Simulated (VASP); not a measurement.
All values below come from LDA (Ceperley-Alder, Perdew-Zunger), VASP's LDA PAW potentials (set 64) (plane waves; VASP).

A VASP calculation is set up with these files.

POSCAR:
```
RuCl3
1
    6.1250000000     0.0000000000     0.0000000000
   -3.0625000000     5.3044060000     0.0000000000
    0.0000000000     0.0000000000     5.6530000000
Cl Ru
6 2
Direct
  0.3100000000   0.0000000000   0.2500000000
  0.3100000000   0.3100000000   0.7500000000
  0.0000000000   0.3100000000   0.2500000000
  0.6900000000   0.0000000000   0.7500000000
  0.6900000000   0.6900000000   0.2500000000
  0.0000000000   0.6900000000   0.7500000000
  0.0000000000   0.0000000000   0.0000000000
  0.0000000000   0.0000000000   0.5000000000
```

KPOINTS:
```
Automatic mesh
0
Gamma
3 3 3
0 0 0
```

**INCAR**
```
# general
SYSTEM  = RuCl3
PREC    = Accurate
ENCUT   = 300
LREAL   = .FALSE.
LASPH   = .TRUE.

# electronic loop
EDIFF   = 1E-6
NELM    = 100
ALGO    = Normal
LMAXMIX = 4

# smearing
ISMEAR  = -1
SIGMA   = 0.1

# ions
ISIF    = 2

# output
LWAVE   = .FALSE.
LCHARG  = .FALSE.
```

POTCAR, in this order: Cl Ru_pv (LDA.64 set). Program: vasp_std.

At this cut-off the stress carries a Pulay error, which pulls relaxed volumes low.

### Question
Estimate the energy per atom (σ→0), pressure, largest force, band gap (on the k-mesh).

### Answer

```json
{
 "energy per atom (σ→0)": "-4.906 eV/atom",
 "band gap (on the k-mesh)": "none (metal, semimetal or under 0.01 eV)",
 "pressure": "-5.48 GPa",
 "largest_force": "0.806 eV/Å"
}
```

File OSZICAR:
```
...
DAV:   8    -0.393621405707E+02    0.13973E+00   -0.41410E-01   540   0.396E+00    0.153E+00
DAV:   9    -0.393579278498E+02    0.42127E-02   -0.31771E-02   558   0.920E-01    0.700E-01
DAV:  10    -0.393571387767E+02    0.78907E-03   -0.61034E-03   528   0.433E-01    0.140E-01
DAV:  11    -0.393571179026E+02    0.20874E-04   -0.36735E-04   544   0.105E-01    0.607E-02
DAV:  12    -0.393571181141E+02   -0.21146E-06   -0.51425E-05   560   0.388E-02    0.350E-02
DAV:  13    -0.393571194396E+02   -0.13255E-05   -0.19286E-05   528   0.265E-02    0.128E-02
DAV:  14    -0.393571188481E+02    0.59151E-06   -0.29177E-06   416   0.118E-02
   1 F= -.39357119E+02 E0= -.39246120E+02  d E =-.221997E+00
```

The structure comes from a measured RuCl3 entry of the Crystallography Open Database, whose conditions weren't checked. It is the hexagonal chain form (P6_3/mcm), not the layered one. The run has no spin polarisation and no spin–orbit coupling, so magnetic states weren't tried, and the missing gap belongs to this non-magnetic state, not necessarily to the real material. The cell was not relaxed at this level. The k-mesh is coarse (spacing up to 0.39 per Å, 2π included), so the numbers may not be converged in it.
